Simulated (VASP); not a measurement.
OSZICAR of a VASP run on C (graphite):

File OSZICAR:
```
...
DAV:   6    -0.421391812300E+02    0.42739E+01   -0.22518E+00   636   0.118E+01    0.597E+00
DAV:   7    -0.384139621720E+02    0.37252E+01   -0.57510E-01   688   0.892E+00    0.123E+00
DAV:   8    -0.405331299986E+02   -0.21192E+01   -0.14366E+00   628   0.116E+01    0.125E+00
DAV:   9    -0.406388251793E+02   -0.10570E+00   -0.20697E-01   628   0.678E+00    0.561E-01
DAV:  10    -0.402711247884E+02    0.36770E+00   -0.79421E-02   604   0.281E+00    0.429E-01
DAV:  11    -0.402151393097E+02    0.55985E-01   -0.12542E-01   584   0.550E+00    0.109E-01
DAV:  12    -0.403479170555E+02   -0.13278E+00   -0.66569E-02   576   0.381E+00    0.102E-01
DAV:  13    -0.403465541554E+02    0.13629E-02   -0.25209E-03   708   0.671E-01    0.827E-02
DAV:  14    -0.403395089623E+02    0.70452E-02   -0.20102E-03   592   0.716E-01    0.312E-02
DAV:  15    -0.403504630447E+02   -0.10954E-01   -0.60609E-03   584   0.131E+00    0.153E-02
DAV:  16    -0.403508286832E+02   -0.36564E-03   -0.12414E-04   700   0.156E-01    0.699E-03
DAV:  17    -0.403508678595E+02   -0.39176E-04   -0.36047E-05   676   0.907E-02    0.590E-03
DAV:  18    -0.403509819866E+02   -0.11413E-03   -0.40084E-05   660   0.918E-02    0.330E-03
DAV:  19    -0.403509992131E+02   -0.17227E-04   -0.55695E-06   736   0.384E-02    0.200E-03
DAV:  20    -0.403510343806E+02   -0.35167E-04   -0.11888E-05   664   0.428E-02    0.636E-04
DAV:  21    -0.403510289097E+02    0.54709E-05   -0.73905E-07   508   0.117E-02    0.419E-04
DAV:  22    -0.403510283255E+02    0.58422E-06   -0.16342E-07   452   0.668E-03
   1 F= -.40351028E+02 E0= -.40350340E+02  d E =-.403510E+02
       N       E                     dE             d eps       ncg     rms          rms(c)
DAV:   1    -0.403241665733E+02    0.26862E-01   -0.38601E-01   624   0.703E+00    0.470E-01
DAV:   2    -0.403176488321E+02    0.65177E-02   -0.26434E-02   584   0.254E+00    0.322E-01
DAV:   3    -0.403230765225E+02   -0.54277E-02   -0.61105E-02   584   0.410E+00    0.125E-01
DAV:   4    -0.403356699813E+02   -0.12593E-01   -0.90807E-03   604   0.168E+00    0.481E-02
DAV:   5    -0.403381492633E+02   -0.24793E-02   -0.34611E-03   576   0.786E-01    0.448E-02
DAV:   6    -0.403381304748E+02    0.18789E-04   -0.21466E-04   692   0.235E-01    0.308E-02
DAV:   7    -0.403383370330E+02   -0.20656E-03   -0.91816E-04   588   0.481E-01    0.588E-03
DAV:   8    -0.403382955961E+02    0.41437E-04   -0.44541E-05   644   0.108E-01    0.305E-03
DAV:   9    -0.403383401185E+02   -0.44522E-04   -0.15520E-05   612   0.656E-02    0.621E-04
DAV:  10    -0.403383278800E+02    0.12239E-04   -0.44331E-06   660   0.273E-02    0.685E-04
DAV:  11    -0.403383174766E+02    0.10403E-04   -0.68650E-07   456   0.121E-02    0.206E-04
DAV:  12    -0.403383285464E+02   -0.11070E-04   -0.62077E-07   424   0.124E-02    0.862E-05
DAV:  13    -0.403383281762E+02    0.37017E-06   -0.46102E-08   392   0.358E-03
   2 F= -.40338328E+02 E0= -.40337640E+02  d E =0.127001E-01
       N       E                     dE             d eps       ncg     rms          rms(c)
DAV:   1    -0.403460040159E+02   -0.76755E-02   -0.18745E-01   608   0.488E+00    0.329E-01
DAV:   2    -0.403467906031E+02   -0.78659E-03   -0.79625E-03   604   0.123E+00    0.220E-01
DAV:   3    -0.403326253508E+02    0.14165E-01   -0.43106E-02   584   0.345E+00    0.993E-02
DAV:   4    -0.403516691835E+02   -0.19044E-01   -0.14014E-02   576   0.205E+00    0.386E-02
DAV:   5    -0.403538820943E+02   -0.22129E-02   -0.13648E-03   592   0.533E-01    0.245E-02
DAV:   6    -0.403540121764E+02   -0.13008E-03   -0.81323E-04   600   0.488E-01    0.570E-03
DAV:   7    -0.403538600945E+02    0.15208E-03   -0.61176E-05   648   0.129E-01    0.226E-03
DAV:   8    -0.403538831034E+02   -0.23009E-04   -0.13747E-06   536   0.146E-02    0.179E-03
DAV:   9    -0.403539062153E+02   -0.23112E-04   -0.38687E-06   676   0.263E-02    0.837E-04
DAV:  10    -0.403539068130E+02   -0.59768E-06   -0.49619E-07   468   0.112E-02
   3 F= -.40353907E+02 E0= -.40353219E+02  d E =-.287849E-02
       N       E                     dE             d eps       ncg     rms          rms(c)
DAV:   1    -0.403539004528E+02    0.57626E-05   -0.14335E-05   632   0.438E-02    0.260E-03
DAV:   2    -0.403538954438E+02    0.50089E-05   -0.89723E-07   412   0.158E-02    0.189E-03
DAV:   3    -0.403539060613E+02   -0.10617E-04   -0.45674E-06   600   0.363E-02    0.121E-03
DAV:   4    -0.403538986056E+02    0.74557E-05   -0.78383E-07   420   0.154E-02    0.476E-04
DAV:   5    -0.403538994034E+02   -0.79784E-06   -0.18459E-07   416   0.697E-03
   4 F= -.40353899E+02 E0= -.40353211E+02  d E =-.287108E-02
       N       E                     dE             d eps       ncg     rms          rms(c)
DAV:   1    -0.403549225287E+02   -0.10239E-02   -0.28571E-02   576   0.145E+00    0.111E-01
DAV:   2    -0.403545713321E+02    0.35120E-03   -0.10441E-03   576   0.384E-01    0.616E-02
DAV:   3    -0.403542484928E+02    0.32284E-03   -0.14086E-03   608   0.409E-01    0.175E-02
DAV:   4    -0.403543650941E+02   -0.11660E-03   -0.10359E-04   592   0.145E-01    0.152E-02
DAV:   5    -0.403543443027E+02    0.20791E-04   -0.92325E-06   668   0.435E-02    0.732E-03
DAV:   6    -0.403544289901E+02   -0.84687E-04   -0.92972E-05   576   0.162E-01    0.460E-03
DAV:   7    -0.403544024935E+02    0.26497E-04   -0.81080E-06   584   0.481E-02    0.301E-03
DAV:   8    -0.403544020908E+02    0.40267E-06   -0.50417E-07   448   0.119E-02
   5 F= -.40354402E+02 E0= -.40353715E+02  d E =-.502687E-03
       N       E                     dE             d eps       ncg     rms          rms(c)
DAV:   1    -0.403604643663E+02   -0.60619E-02   -0.25914E-01   576   0.437E+00    0.334E-01
DAV:   2    -0.403572906520E+02    0.31737E-02   -0.92141E-03   576   0.114E+00    0.186E-01
DAV:   3    -0.403542653859E+02    0.30253E-02   -0.12913E-02   608   0.123E+00    0.525E-02
DAV:   4    -0.403554908071E+02   -0.12254E-02   -0.97460E-04   592   0.437E-01    0.465E-02
DAV:   5    -0.403554928906E+02   -0.20835E-05   -0.72067E-05   668   0.116E-01    0.253E-02
DAV:   6    -0.403559392517E+02   -0.44636E-03   -0.83241E-04   576   0.477E-01    0.143E-02
DAV:   7    -0.403558090829E+02    0.13017E-03   -0.79729E-05   584   0.152E-01    0.996E-03
DAV:   8    -0.403557962877E+02    0.12795E-04   -0.61759E-06   700   0.426E-02    0.440E-03
DAV:   9    -0.403558086048E+02   -0.12317E-04   -0.81027E-06   616   0.371E-02    0.936E-04
DAV:  10    -0.403558235435E+02   -0.14939E-04   -0.30286E-06   616   0.296E-02    0.662E-04
DAV:  11    -0.403558172756E+02    0.62679E-05   -0.64824E-07   384   0.133E-02    0.524E-04
DAV:  12    -0.403558154190E+02    0.18566E-05   -0.76867E-08   348   0.382E-03    0.779E-05
DAV:  13    -0.403558168928E+02   -0.14739E-05   -0.21668E-08   312   0.227E-03    0.933E-05
DAV:  14    -0.403558164008E+02    0.49206E-06   -0.24753E-09   300   0.672E-04
   6 F= -.40355816E+02 E0= -.40355131E+02  d E =-.191700E-02
       N       E                     dE             d eps       ncg     rms          rms(c)
DAV:   1    -0.403768463393E+02   -0.21029E-01   -0.10590E+00   576   0.885E+00    0.677E-01
DAV:   2    -0.403641038957E+02    0.12742E-01   -0.35846E-02   576   0.225E+00    0.376E-01
DAV:   3    -0.403520325486E+02    0.12071E-01   -0.50531E-02   624   0.238E+00    0.106E-01
DAV:   4    -0.403565869648E+02   -0.45544E-02   -0.32354E-03   588   0.783E-01    0.960E-02
DAV:   5    -0.403566147030E+02   -0.27738E-04   -0.16048E-04   676   0.170E-01    0.581E-02
DAV:   6    -0.403583901474E+02   -0.17754E-02   -0.35339E-03   576   0.940E-01    0.301E-02
DAV:   7    -0.403580176133E+02    0.37253E-03   -0.32200E-04   616   0.305E-01    0.210E-02
DAV:   8    -0.403580069290E+02    0.10684E-04   -0.12959E-05   704   0.539E-02    0.119E-02
DAV:   9    -0.403580599351E+02   -0.53006E-04   -0.35755E-05   636   0.802E-02    0.150E-03
DAV:  10    -0.403580955831E+02   -0.35648E-04   -0.14639E-05   592   0.662E-02    0.232E-03
DAV:  11    -0.403580771676E+02    0.18416E-04   -0.40291E-06   596   0.334E-02    0.175E-03
DAV:  12    -0.403580712543E+02    0.59133E-05   -0.40542E-07   460   0.903E-03    0.205E-04
DAV:  13    -0.403580748883E+02   -0.36340E-05   -0.11727E-07   392   0.535E-03    0.186E-04
DAV:  14    -0.403580739724E+02    0.91590E-06   -0.20365E-08   328   0.208E-03
   7 F= -.40358074E+02 E0= -.40357393E+02  d E =-.417457E-02
       N       E                     dE             d eps       ncg     rms          rms(c)
DAV:   1    -0.404361106992E+02   -0.78036E-01   -0.44111E+00   576   0.181E+01    0.138E+00
DAV:   2    -0.403848859283E+02    0.51225E-01   -0.13448E-01   584   0.428E+00    0.769E-01
DAV:   3    -0.403435451692E+02    0.41341E-01   -0.18371E-01   632   0.426E+00    0.216E-01
DAV:   4    -0.403530398831E+02   -0.94947E-02   -0.65138E-03   624   0.105E+00    0.203E-01
DAV:   5    -0.403502668001E+02    0.27731E-02   -0.68927E-04   636   0.384E-01    0.126E-01
DAV:   6    -0.403602659801E+02   -0.99992E-02   -0.17082E-02   576   0.193E+00    0.701E-02
DAV:   7    -0.403594693021E+02    0.79668E-03   -0.10589E-03   668   0.514E-01    0.510E-02
DAV:   8    -0.403594491353E+02    0.20167E-04   -0.17063E-05   696   0.481E-02    0.580E-02
DAV:   9    -0.403597319349E+02   -0.28280E-03   -0.32102E-04   584   0.270E-01    0.210E-02
DAV:  10    -0.403597295006E+02    0.24344E-05   -0.35988E-05   672   0.731E-02    0.318E-03
DAV:  11    -0.403597111699E+02    0.18331E-04   -0.11401E-05   612   0.555E-02    0.267E-03
DAV:  12    -0.403597003050E+02    0.10865E-04   -0.63832E-06   584   0.468E-02    0.102E-03
DAV:  13    -0.403597050428E+02   -0.47378E-05   -0.15785E-06   440   0.235E-02    0.314E-04
DAV:  14    -0.403597048405E+02    0.20230E-06   -0.12809E-07   376   0.547E-03
   8 F= -.40359705E+02 E0= -.40359039E+02  d E =-.580544E-02
```

**Question.** Which electronic solver shows in the log?

**Answer.** It is blocked Davidson (ALGO = Normal, or the opening steps of other solvers). The INCAR had ALGO = Normal.

**Question.** Can the final energy be trusted as converged?

**Answer.** Self-consistency was reached. It stopped with EDIFF = 1E-6, NELM = 100, NSW = 60 and EDIFFG = -0.02 after 8 ionic steps (SCAN meta-GGA, plane waves, VASP's PBE PAW potentials (set 64)). Energy and stress use the plane-wave basis of the starting cell.

The compound is C in the graphite structure. This run relaxes it. Symmetry was kept, so distortions that lower it aren't found. The k-mesh is coarse (spacing up to 0.33 per Å, 2π included), so the numbers may not be converged in it. The start is the result of an earlier pass.
